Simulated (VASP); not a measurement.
# Pb(100)-c(2x2)-N, bridge site in VASP

Aim: model Pb(100)-c(2x2)-N, bridge site by a slab and find how far its highest filled level lies below the vacuum.

Calculated with VASP 6.6.1; PBE, spin-polarised, with small moments to start from; plane waves and PAW (Pb, N).

This is a report of a sequence of runs, with most program output left out.

**1. The structure**

The cell holds 9 atoms: 8 Pb and 1 N. Cell: a = 4.950 Å, b = 4.950 Å, c = 25.779 Å, α = 90.0°, β = 90.0°, γ = 90.0°. Vacuum lies along c.

**2. Relaxing the slab**

All atoms relax at the fixed cell.

The input, INCAR:

```
SYSTEM = Pb8N
PREC = Normal
ENCUT = 400
EDIFF = 1E-05
NELM = 120
ISMEAR = -1
SIGMA = 0.1
LREAL = .FALSE.
ALGO = Fast
GGA = PE
NBANDS = 36
ISPIN = 2
MAGMOM = 0.6 0.6 0.6 0.6 0.6 0.6 0.6 0.6 0.6
LORBIT = 11
LWAVE = .FALSE.
LCHARG = .FALSE.
KPAR = 4
IBRION = 2
NSW = 40
ISIF = 2
EDIFFG = -0.03
POTIM = 0.4
MAXMIX = 40
IDIPOL = 3
LDIPOL = .TRUE.
DIPOL = 0.5 0.5 0.496
```

The input, POSCAR:

```
Pb8N
1.0
    4.9500000000      0.0000000000      0.0000000000
    0.0000000000      4.9500000000      0.0000000000
    0.0000000000      0.0000000000     25.7794162949
Pb N
8 1
Direct
    0.0000000000      0.5000000000      0.3297204212
    0.5000000000      0.0000000000      0.3297204212
    0.0000000000      0.0000000000      0.4257272498
    0.5000000000      0.5000000000      0.4257272498
    0.0000000000      0.5000000000      0.5217340783
    0.5000000000      0.0000000000      0.5217340783
    0.0000000000      0.0000000000      0.6177409068
    0.5000000000      0.5000000000      0.6177409068
    0.2500000000      0.7500000000      0.6702795788
```

The input, KPOINTS:

```
Automatic mesh
0
Gamma
6 6 1
0 0 0
```

The projector-augmented-wave data sets are Pb and N (PBE family, release 64).

Launch:

```console
> mpirun -np 4 vasp_std
```

Run time: 17 min. Hardware: 4 MPI ranks of AMD EPYC 7R43, shared host; peak memory 2 GiB; 68 min of CPU time.

The data set Pb keeps the semicore shell frozen, which is cheaper and a little less accurate. The run keeps the 4 symmetry operations of its start, so it cannot find a distortion of lower symmetry.

The steps of the relaxation:

| step | energy less that of the first step (eV) | largest force (eV/Å) |
| --- | --- | --- |
| 1 | 0.0000 | 0.8941 |
| 2 | -0.0675 | 0.4382 |
| 3 | -0.0793 | 0.3863 |
| 4 | -0.0988 | 0.3173 |
| 5 | -0.1370 | 0.1440 |
| 6 | -0.1245 | 0.4320 |
| 7 | -0.1461 | 0.1764 |
| 8 | -0.1540 | 0.1805 |
| 9 | -0.1559 | 0.3381 |
| 10 | -0.1606 | 0.3073 |
| 11 | -0.1709 | 0.2221 |
| 12 | -0.1756 | 0.1330 |
| 13 | -0.1765 | 0.0948 |
| 14 | -0.1793 | 0.0802 |
| 15 | -0.1853 | 0.0527 |
| 16 | -0.1854 | 0.0508 |
| 17 | -0.1874 | 0.0232 |

The atoms that moved most (Å):

| atom | dx | dy | dz | length |
| --- | --- | --- | --- | --- |
| Pb7 | -0.009 | 0.009 | 0.264 | 0.264 |
| Pb8 | 0.009 | -0.009 | 0.264 | 0.264 |
| Pb1 | 0.032 | 0.032 | -0.152 | 0.158 |
| Pb2 | -0.032 | -0.032 | -0.152 | 0.158 |
| Pb4 | -0.006 | 0.006 | -0.137 | 0.137 |
| Pb3 | 0.006 | -0.006 | -0.137 | 0.137 |
| N9 | 0.000 | 0.000 | 0.133 | 0.133 |
| Pb5 | 0.035 | 0.035 | -0.041 | 0.065 |

Final coordinates:

```xyz
9
Lattice="4.9500 0.0000 0.0000 0.0000 4.9500 0.0000 0.0000 0.0000 25.7794" Properties=species:S:1:pos:R:3
Pb    0.0322    2.5072    8.3483
Pb    2.4428   -0.0322    8.3483
Pb    0.0058   -0.0058   10.8378
Pb    2.4692    2.4808   10.8378
Pb    0.0354    2.5104   13.4085
Pb    2.4396   -0.0354   13.4085
Pb   -0.0091    0.0091   16.1891
Pb    2.4841    2.4659   16.1891
N     1.2375    3.7125   17.4120
```

This step gave:

| Property | Result |
| --- | --- |
| electronic cycles | 209 |
| electrons | 37 |
| free energy (TOTEN) | -33.18 eV |
| energy at zero smearing | -33.10 eV |
| Fermi energy | -0.9023 eV |
| moment of the cell, from the last line of the log | 0 μB |
| labelled metallic, from the levels on this mesh | yes |
| dipole moment | 0, 0, 0.2418 e·Å |

The spin moment in the PAW sphere vanishes on all atoms.

The run ended after 17 ionic steps, 0.187 eV below its first step, once the forces on the free atoms met EDIFFG = -0.03.

Only the dipole across the slab is computed (IDIPOL = 3); zeros along the plane are no results.

VASP counts the dipole in electrons times Å, so a positive number points the physical dipole along −c.

**3. Vacuum level and density of states**

A static run writes the electrostatic potential without exchange and correlation (LVHAR), which is flat in the vacuum and gives the level to count from. The dipole correction cancels the field that unlike faces would set up across the vacuum.

The input, INCAR:

```
SYSTEM = Pb8N
PREC = Normal
ENCUT = 400
EDIFF = 1E-06
NELM = 120
ISMEAR = -1
SIGMA = 0.1
LREAL = .FALSE.
ALGO = Fast
GGA = PE
NBANDS = 49
ISPIN = 2
MAGMOM = 0.6 0.6 0.6 0.6 0.6 0.6 0.6 0.6 0.6
LORBIT = 11
LWAVE = .TRUE.
LCHARG = .TRUE.
IDIPOL = 3
LDIPOL = .TRUE.
DIPOL = 0.5 0.5 0.496
LVHAR = .TRUE.
LVACPOTAV = .TRUE.
LELF = .TRUE.
NEDOS = 1500
```

The input, POSCAR:

```
Pb8N
1.0
    4.9500000000      0.0000000000      0.0000000000
    0.0000000000      4.9500000000      0.0000000000
    0.0000000000      0.0000000000     25.7794162949
Pb N
8 1
Direct
    0.0065081618      0.5065081618      0.3238373530
    0.4934918382      0.9934918382      0.3238373530
    0.0011645819      0.9988354181      0.4204034368
    0.4988354181      0.5011645819      0.4204034368
    0.0071565349      0.5071565349      0.5201258772
    0.4928434651      0.9928434651      0.5201258772
    0.9981642175      0.0018357825      0.6279846001
    0.5018357825      0.4981642175      0.6279846001
    0.2500000000      0.7500000000      0.6754223568
```

KPOINTS is that of step 2.

The input, KPOINTS_OPT:

```
Line mode
14
Line-mode
Reciprocal
  0.50000000   0.50000000   0.00000000 M
  0.00000000   0.00000000   0.00000000 GAMMA

  0.00000000   0.00000000   0.00000000 GAMMA
  0.00000000   0.50000000   0.00000000 X

  0.00000000   0.50000000   0.00000000 X
  0.50000000   0.50000000   0.00000000 M
```

Launch:

```console
> mpirun -np 4 vasp_std
```

The job ended after 7 min (4 MPI ranks; peak memory 1.3 GiB; 28 min of CPU time).

With spin, VASP writes an ELF for each channel.

This step gave:

```
electronic cycles                          : 36
Fermi energy                               : -0.9004 eV
DOS at the Fermi level                     : 4.763 states/eV/cell
dipole moment                              : 0, 0, 0.2416 e·Å
vacuum levels                              : 4.704, 2.915 eV
work functions of the upper and lower face : 5.604, 3.815 eV
```

Spin up. The electronic bands at the labelled points (eV, zero at the Fermi level; # counts the bands kept):

| point | #15 | #16 | #17 | #18 | #19 | #20 | #21 | #22 |
| --- | --- | --- | --- | --- | --- | --- | --- | --- |
| M | -2.19 | -1.88 | -0.83 | 0.06 | 0.38 | 1.32 | 1.45 | 2.10 |
| 0.54 of the way | -1.19 | -0.81 | -0.15 | 0.61 | 0.85 | 1.17 | 1.31 | 1.40 |
| Γ | -1.01 | -0.88 | -0.32 | -0.20 | 0.74 | 0.98 | 1.02 | 1.07 |
| 0.54 of the way | -1.03 | -0.56 | -0.40 | -0.11 | 0.33 | 0.99 | 1.08 | 1.26 |
| X | -0.81 | -0.75 | -0.61 | 0.08 | 0.11 | 0.42 | 0.91 | 0.93 |
| 0.46 of the way | -1.37 | -0.57 | -0.39 | -0.36 | 0.24 | 0.92 | 1.53 | 1.84 |
| M | -2.19 | -1.88 | -0.83 | 0.06 | 0.38 | 1.32 | 1.45 | 2.10 |

Of the projections kept (Pb, N), the largest for each band there; the rest of the weight can lie on other orbitals:

| point | #15 | #16 | #17 | #18 | #19 | #20 | #21 | #22 |
| --- | --- | --- | --- | --- | --- | --- | --- | --- |
| M | Pb 0.76 | Pb 0.94 | Pb 0.71 | Pb 0.59 | Pb 0.75 | Pb 0.93 | Pb 0.79 | Pb 0.89 |
| Γ | Pb 0.90 | N 0.83 | Pb 1.00 | Pb 0.88 | Pb 0.97 | Pb 0.99 | Pb 0.99 | Pb 1.00 |
| X | Pb 0.96 | Pb 0.87 | Pb 0.98 | Pb 0.98 | Pb 0.95 | Pb 0.98 | Pb 0.92 | Pb 0.99 |
| M | Pb 0.76 | Pb 0.94 | Pb 0.71 | Pb 0.59 | Pb 0.75 | Pb 0.93 | Pb 0.79 | Pb 0.89 |

The density of states has structure finer than the step of the table below, so its rows give means over 0.5 eV, whole bins alone (the curve runs from -12.0 to 7.95 eV). Peaks (eV: height): total -2.15: 7.88, -0.26: 6.10, 3.30: 7.40, 5.55: 8.60; Pb s -8.33: 4.71, -7.39: 4.80; Pb p -2.15: 4.19, 3.23: 4.06, 4.10: 3.80, 5.33: 3.01; N s -8.33: 0.066, -6.37: 0.219, -2.15: 0.033, 4.68: 0.0392.

Means over bins of 0.073 eV. Density of states against energy, zero at the Fermi level; means over each step; values in states/eV/cell:

| energy (eV) | total | Pb s | Pb p | Pb d | N s | N p |
| --- | --- | --- | --- | --- | --- | --- |
| -11.5 | 0.0643 | 0.0498 | 9.6e-4 | 0 | 2.4e-4 | 0 |
| -11.0 | 0.758 | 0.585 | 0.0192 | 0 | 0.00294 | 0 |
| -10.5 | 1.14 | 0.866 | 0.0474 | 4.6e-4 | 0.00355 | 0 |
| -10.0 | 1.44 | 1.08 | 0.0756 | 0.00274 | 0.0128 | 2.4e-4 |
| -9.5 | 2.56 | 1.92 | 0.150 | 0.00819 | 0.0205 | 0.00257 |
| -9.0 | 2.31 | 1.76 | 0.126 | 0.0101 | 0.0129 | 0.0102 |
| -8.5 | 4.78 | 3.70 | 0.242 | 0.0281 | 0.0440 | 0.0480 |
| -8.0 | 5.07 | 4.08 | 0.192 | 0.0357 | 0.0309 | 0.0536 |
| -7.5 | 5.61 | 4.66 | 0.173 | 0.0376 | 0.0341 | 0.0502 |
| -7.0 | 4.46 | 3.66 | 0.148 | 0.0293 | 0.0937 | 0.0337 |
| -6.5 | 3.16 | 2.41 | 0.114 | 0.0265 | 0.193 | 0.0443 |
| -6.0 | 0.586 | 0.414 | 0.0233 | 0.00540 | 0.0533 | 0.0109 |
| -5.5 | 0.00673 | 0.00461 | 1.3e-4 | 0 | 6.8e-4 | 1.1e-4 |
| -5.0 | 0 | 0 | 0 | 0 | 0 | 0 |
| -4.5 | 2.4e-4 | 0 | 1.7e-5 | 0 | 0 | 0 |
| -4.0 | 0.0380 | 3.2e-4 | 0.0226 | 0 | 6.0e-7 | 0.00112 |
| -3.5 | 1.12 | 0.0176 | 0.660 | 0.00920 | 0.00158 | 0.0394 |
| -3.0 | 3.04 | 0.0691 | 1.73 | 0.0404 | 0.00647 | 0.196 |
| -2.5 | 6.14 | 0.170 | 3.33 | 0.113 | 0.0156 | 0.522 |
| -2.0 | 7.37 | 0.329 | 3.94 | 0.144 | 0.0252 | 0.569 |
| -1.5 | 5.82 | 0.290 | 2.84 | 0.159 | 0.00902 | 0.651 |
| -1.0 | 6.44 | 0.349 | 2.77 | 0.221 | 0.00996 | 1.09 |
| -0.5 | 5.22 | 0.272 | 2.45 | 0.185 | 0.0111 | 0.618 |
| 0.0 | 4.96 | 0.247 | 2.40 | 0.195 | 0.00673 | 0.476 |
| 0.5 | 5.09 | 0.192 | 2.74 | 0.267 | 0.00277 | 0.251 |
| 1.0 | 6.04 | 0.209 | 3.21 | 0.331 | 0.00411 | 0.291 |
| 1.5 | 5.67 | 0.193 | 3.03 | 0.304 | 0.00754 | 0.254 |
| 2.0 | 6.49 | 0.202 | 3.61 | 0.400 | 0.00923 | 0.169 |
| 2.5 | 6.38 | 0.183 | 3.54 | 0.427 | 0.0134 | 0.164 |
| 3.0 | 6.64 | 0.158 | 3.75 | 0.448 | 0.00954 | 0.121 |
| 3.5 | 6.50 | 0.157 | 3.43 | 0.430 | 0.0210 | 0.129 |
| 4.0 | 6.71 | 0.117 | 3.49 | 0.472 | 0.0264 | 0.102 |
| 4.5 | 5.81 | 0.114 | 2.63 | 0.411 | 0.0331 | 0.114 |
| 5.0 | 6.43 | 0.103 | 2.39 | 0.492 | 0.0318 | 0.116 |
| 5.5 | 8.31 | 0.122 | 2.73 | 0.676 | 0.0273 | 0.107 |
| 6.0 | 7.14 | 0.117 | 1.91 | 0.704 | 0.00924 | 0.142 |
| 6.5 | 8.76 | 0.161 | 1.49 | 1.19 | 0.00802 | 0.152 |
| 7.0 | 9.47 | 0.188 | 0.954 | 1.67 | 0.0103 | 0.160 |
| 7.5 | 10.3 | 0.177 | 0.889 | 2.05 | 0.0113 | 0.134 |

The planar average of the electrostatic potential oscillates, so the rows of the table below give means over windows of 2.66 Å about each position, cut where the curve ends. Its maxima inside the range that stand out by 2 % of the span (Å: eV): 9.6: -0.0862, 12.2: 0.408, 14.8: 1.39, 25.2: 5.61. Its minima: 8.4: -8.66, 10.8: -8.72, 13.4: -8.64, 16.2: -8.44.

Zero at the Fermi level. Planar average of the electrostatic potential against height; means over each step:

height (Å), planar average of the electrostatic potential (eV) and a bar from the least value:
```
     1.33       3.83 #########################
     3.99       3.82 #########################
     6.65       1.31 ##################
     9.31      -5.09 
    11.97      -4.75 #
    14.63      -3.77 ####
    17.29      -1.55 ##########
    19.95       5.58 ##############################
    22.61       5.61 ##############################
    25.27       5.47 ##############################
```

Density of states in the PAW spheres, an atom over height of the layer and energy from the Fermi level.

Ten even steps from '0' (0.00 states/eV) to '9' (1.09 states/eV), each cell a mean:
```
42322
41424
42425
33338
33349
44335
55345
35455
13333
12211
00000
00000
00000
00000
00000
00000
00000
00141
22262
45431
67530
64530
```
Columns: height of the layer (Å) from 8.3 to 17.4 (not evenly spaced); rows upwards: energy from the Fermi level (eV) from -7.9 to 0.5.

Spin down. The electronic bands at the labelled points (eV, zero at the Fermi level; # counts the bands kept):

| point | #15 | #16 | #17 | #18 | #19 | #20 | #21 | #22 |
| --- | --- | --- | --- | --- | --- | --- | --- | --- |
| M | -2.19 | -1.88 | -0.83 | 0.06 | 0.38 | 1.32 | 1.45 | 2.10 |
| 0.54 of the way | -1.19 | -0.81 | -0.15 | 0.61 | 0.85 | 1.17 | 1.31 | 1.40 |
| Γ | -1.01 | -0.88 | -0.32 | -0.20 | 0.74 | 0.98 | 1.02 | 1.07 |
| 0.54 of the way | -1.03 | -0.56 | -0.40 | -0.11 | 0.33 | 0.99 | 1.08 | 1.26 |
| X | -0.81 | -0.75 | -0.61 | 0.08 | 0.11 | 0.42 | 0.91 | 0.93 |
| 0.46 of the way | -1.37 | -0.57 | -0.39 | -0.36 | 0.24 | 0.92 | 1.53 | 1.84 |
| M | -2.19 | -1.88 | -0.83 | 0.06 | 0.38 | 1.32 | 1.45 | 2.10 |

Of the projections kept (Pb, N), the largest for each band there; the rest of the weight can lie on other orbitals:

| point | #15 | #16 | #17 | #18 | #19 | #20 | #21 | #22 |
| --- | --- | --- | --- | --- | --- | --- | --- | --- |
| M | Pb 0.76 | Pb 0.94 | Pb 0.71 | Pb 0.59 | Pb 0.75 | Pb 0.93 | Pb 0.79 | Pb 0.89 |
| Γ | Pb 0.90 | N 0.83 | Pb 1.00 | Pb 0.88 | Pb 0.97 | Pb 0.99 | Pb 0.99 | Pb 1.00 |
| X | Pb 0.96 | Pb 0.87 | Pb 0.98 | Pb 0.98 | Pb 0.95 | Pb 0.98 | Pb 0.92 | Pb 0.99 |
| M | Pb 0.76 | Pb 0.94 | Pb 0.71 | Pb 0.59 | Pb 0.75 | Pb 0.93 | Pb 0.79 | Pb 0.89 |

Valence density in the ca plane at fractional y = 0.002, with atoms of Pb within 0.2 Å of it. It is the smooth field of the valence electrons, not physical close to the nuclei.

Values in e/Å³, 7 rows by 16 columns, each cell a mean:
```
0.09 0.20 0.19 0.13 0.05 0.06 0.20 0.19 0.16 0.02 0.00 0.00 0.00 0.00 0.00 0.00
0.12 0.15 0.17 0.11 0.14 0.10 0.12 0.18 0.08 0.01 0.00 0.00 0.00 0.00 0.00 0.00
0.18 0.08 0.07 0.14 0.20 0.19 0.07 0.05 0.03 0.01 0.00 0.00 0.00 0.00 0.00 0.00
0.18 0.08 0.05 0.16 0.13 0.19 0.07 0.04 0.03 0.01 0.00 0.00 0.00 0.00 0.00 0.00
0.18 0.09 0.09 0.14 0.21 0.18 0.07 0.08 0.10 0.04 0.00 0.00 0.00 0.00 0.00 0.00
0.11 0.18 0.20 0.12 0.11 0.09 0.13 0.18 0.18 0.05 0.00 0.00 0.00 0.00 0.00 0.00
0.10 0.19 0.16 0.14 0.05 0.06 0.18 0.12 0.17 0.03 0.00 0.00 0.00 0.00 0.00 0.00
```
Columns run along c (16.0 Å, from fractional 0.34 to 0.96 of the cell), rows up along a (5.0 Å). Atoms in or near the plane, at fractional coordinates: Pb at (0.42, 0.00), Pb at (0.52, 0.49), Pb at (0.63, 0.00).

Electrostatic potential energy in the ca plane at fractional y = 0.002, with atoms of Pb within 0.2 Å of it. With pseudopotentials it is smooth inside the atoms' cores, unlike the true potential.

Ten even steps from '0' (-33 eV) to '9' (5 eV), each cell a mean:
```
98620000378999998520001489999999999999999999
98742112588999998741113689999999999999999999
88875446888888888875446899999999999999999999
57888888887644688888888999999999999999999999
25889999885211258899999999999999999999999999
03689999873000037899999999999999999999999999
02689999862000026899999999999999999999999999
13789999873100137899999999999999999999999999
36888888886322368888899999999999999999999999
78887667888766788887678999999999999999999999
88863224688888898853225799999999999999999999
98731001478999998620002589999999999999999999
98620000378999998510001489999999999999999999
```
Columns run along c (16.0 Å, from fractional 0.34 to 0.96 of the cell; values clipped at the 3rd and 97th percentile), rows up along a (5.0 Å). Atoms in or near the plane, at fractional coordinates: Pb at (0.42, 0.00), Pb at (0.52, 0.49), Pb at (0.63, 0.00).

ELF of up spins in the ca plane at fractional y = 0.002, with atoms of Pb within 0.2 Å of it. It is the smooth field of the valence electrons, not physical close to the nuclei.

Ten even steps from '0' (0.00) to '9' (0.95), each cell a mean:
```
13699999962111114899999852000000000000000000
22589999842122113799999862000000000000000000
43357887533455422479998741000000000000000000
75334543235788752235665310000000000000000000
97432222258999985211211000000000000000000000
98632111369999996210000000000000000000000000
98632111369999997310000111000000000000000000
98532111258999986211112232210000000000000000
86433332246899874212223443210000000000000000
54346765434577643245544443210000000000000000
33478998632233322478875433210000000000000000
23589999852111123699998532100000000000000000
13699999963111124899999741000000000000000000
```
Columns run along c (16.0 Å, from fractional 0.34 to 0.96 of the cell), rows up along a (5.0 Å). Atoms in or near the plane, at fractional coordinates: Pb at (0.42, 0.00), Pb at (0.52, 0.49), Pb at (0.63, 0.00).

The map of layer states is cut here 0.5 eV above the Fermi level, so it leaves out the states above that.

The vacuum level lies 5.60 eV above the Fermi level at the upper face; the two faces differ by 1.79 eV, the step that the slab's dipole of 0.242 e·Å makes.

VASP counts the dipole in electrons times Å, so a positive number points the physical dipole along −c.

The program found no field-free point at its default tolerance, but its printed level agrees with the flat part of the planar average.

On this mesh the fine structure of the density of states is sampling noise, and high empty states may be cut by the number of bands.

**4. Tunnelling image, filled states within 1 eV**

A partial density over this window, at constant height above the top atom, is the Tersoff-Hamann picture of a tunnelling image.

The input, INCAR:

```
SYSTEM = Pb8N
PREC = Normal
ENCUT = 400
EDIFF = 1E-05
NELM = 120
ISMEAR = -1
SIGMA = 0.1
LREAL = .FALSE.
ALGO = Fast
GGA = PE
NBANDS = 52
ISPIN = 2
MAGMOM = 0.6 0.6 0.6 0.6 0.6 0.6 0.6 0.6 0.6
LWAVE = .FALSE.
LCHARG = .FALSE.
ISTART = 1
LPARD = .TRUE.
NBMOD = -3
EINT = -1 0
LSEPB = .FALSE.
LSEPK = .FALSE.
```

POSCAR is that of step 3.

KPOINTS is that of step 3.

The run starts from files that an earlier step left in the folder.

Launch:

```console
> mpirun -np 4 vasp_std
```

The job ended after 6 s (4 MPI ranks).

Local density of states in the window along a and b. Constant height, 2.5 Å above the top atom.

Ten even steps from '0' (0.06 × 1e-4 e/Å³) to '9' (2.46 × 1e-4 e/Å³), each cell a mean:
```
344556666665544321111000011122
445677888877654432111100111123
456789999998765432211111111233
567899877999876543211111111234
568997412599976543211111111234
678997200489976543211111112234
568998645799876543211111111234
567899999998765432211111111234
456788999987665432111111111223
445667777766554322111000111123
334555666555433221111000011112
223344444443322111110000001111
112223333322221111100000000111
111111222211111110000000000011
111111111111111100000000000000
001111111111100000000000000000
000111111111100000000000000000
011111111111111000000000000000
111111111111111100000000000001
111122222222111111000000000011
122233333333222111100000001111
233444555544432211110000011111
```
Columns: along a (fractional) from 0 to 0.979; rows upwards: along b (fractional) from 0 to 0.979.

(Continued in part 2 of 2.)

[Lines on the potential files, build, host, timing and source positions are cut from VASP's logs without a mark.]

[Logs are printed without paths, hosts, clocks, repeated set-up lines and the standing remarks that a program may print on its own settings, such as how far it seeks lower states.]

[Hosts, paths, dates, database ids (printed as entryN), source tags and the programs' standing remarks are cut or masked in the printed files.]

[In band tables of VASP the shares of atoms and orbitals are scaled to a sum of 1 inside the atoms' spheres.]

[Runs that stopped without an error message from VASP are left out.]
